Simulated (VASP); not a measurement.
Output of a VASP run:

**OSZICAR**
```
       N       E                     dE             d eps       ncg     rms          rms(c)
DAV:   1     0.146788311888E+03    0.14679E+03   -0.10222E+04  1461   0.157E+03
DAV:   2    -0.167267683030E+02   -0.16352E+03   -0.15848E+03  1571   0.420E+02
DAV:   3    -0.245481878393E+02   -0.78214E+01   -0.77288E+01  1632   0.934E+01
DAV:   4    -0.246601531393E+02   -0.11197E+00   -0.11189E+00  1646   0.110E+01
DAV:   5    -0.246616334774E+02   -0.14803E-02   -0.14805E-02  1657   0.107E+00    0.292E+01
DAV:   6    -0.205235822073E+02    0.41381E+01   -0.33392E+01  1806   0.731E+01    0.101E+01
DAV:   7    -0.194540121331E+02    0.10696E+01   -0.88678E+00  1697   0.376E+01    0.944E+00
DAV:   8    -0.193138379979E+02    0.14017E+00   -0.81379E-01  1548   0.135E+01    0.125E+00
DAV:   9    -0.192981799682E+02    0.15658E-01   -0.47909E-02  1534   0.319E+00    0.379E-01
DAV:  10    -0.192967865360E+02    0.13934E-02   -0.56474E-03  1939   0.979E-01    0.323E-01
DAV:  11    -0.192965121043E+02    0.27443E-03   -0.26093E-03  1466   0.681E-01    0.171E-01
DAV:  12    -0.192964500607E+02    0.62044E-04   -0.19114E-04  1476   0.197E-01    0.529E-02
DAV:  13    -0.192964478892E+02    0.21715E-05   -0.40488E-05  1561   0.718E-02    0.110E-02
DAV:  14    -0.192964473069E+02    0.58233E-06   -0.26980E-06  1453   0.195E-02
   1 F= -.19296447E+02 E0= -.19296492E+02  d E =0.135300E-03
```

**OUTCAR**
```
------------------------ aborting loop because EDIFF is reached ----------------------------------------
  FORCE on cell =-STRESS in cart. coord.  units (eV):
  Direction    XX          YY          ZZ          XY          YZ          ZX
  --------------------------------------------------------------------------------------
  Total       -0.4997040     -0.4997040     -0.4997040     -0.0000000     -0.0000000      0.0000000
  in kB      -45.1317680    -45.1317680    -45.1317680     -0.0000000     -0.0000000      0.0000000
  external PRESSURE =     -45.1317680 kB  Pullay stress =       0.0000000 kB
  volume of cell :       17.74
      direct lattice vectors                 reciprocal lattice vectors
     0.000000000  2.070000000  2.070000000    -0.241545894  0.241545894  0.241545894
     2.070000000  0.000000000  2.070000000     0.241545894 -0.241545894  0.241545894
     2.070000000  2.070000000  0.000000000     0.241545894  0.241545894 -0.241545894
  FREE ENERGIE OF THE ION-ELECTRON SYSTEM (eV)
  ---------------------------------------------------
  free  energy   TOTEN  =       -19.2964473069 eV

  energy  without entropy=      -19.2965826067  energy(sigma->0) =      -19.29649241
```
(Selected blocks of OUTCAR.)

**POSCAR**
```
VN
1
    0.0000000000     2.0700000000     2.0700000000
    2.0700000000     0.0000000000     2.0700000000
    2.0700000000     2.0700000000     0.0000000000
V N
1 1
Direct
  0.0000000000   0.0000000000   0.0000000000
  0.5000000000   0.5000000000   0.5000000000
```

Problem. Reconstruct the remaining input files.

Solution. Several could match; the one computed here: the input of the run itself, PBE GGA, plane waves, VASP's PBE PAW potentials (set 64).

INCAR:
```
# general
SYSTEM   =  VN
PREC     =  Accurate
ENCUT    =  520
LREAL    =  .FALSE.
LASPH    =  .TRUE.

# electronic loop
EDIFF    =  1E-6
NELM     =  100
ALGO     =  Normal
LMAXMIX  =  4

# smearing
ISMEAR   =  1
SIGMA    =  0.1

# functional
GGA      =  PE

# ions
ISIF     =  2

# output
LWAVE    =  .FALSE.
LCHARG   =  .FALSE.
```

KPOINTS:
```
Regular mesh
0
G
 11 11 11
```

POTCAR, in this order: V_sv N (PBE.64 set). Program: vasp_std.

The compound is VN in the rock salt structure, which distorts at low temperature. The cell was not relaxed at this level. The run is not spin-polarised, so no magnetic state was tried. VASP warned that the highest band is occupied, so more bands are needed.
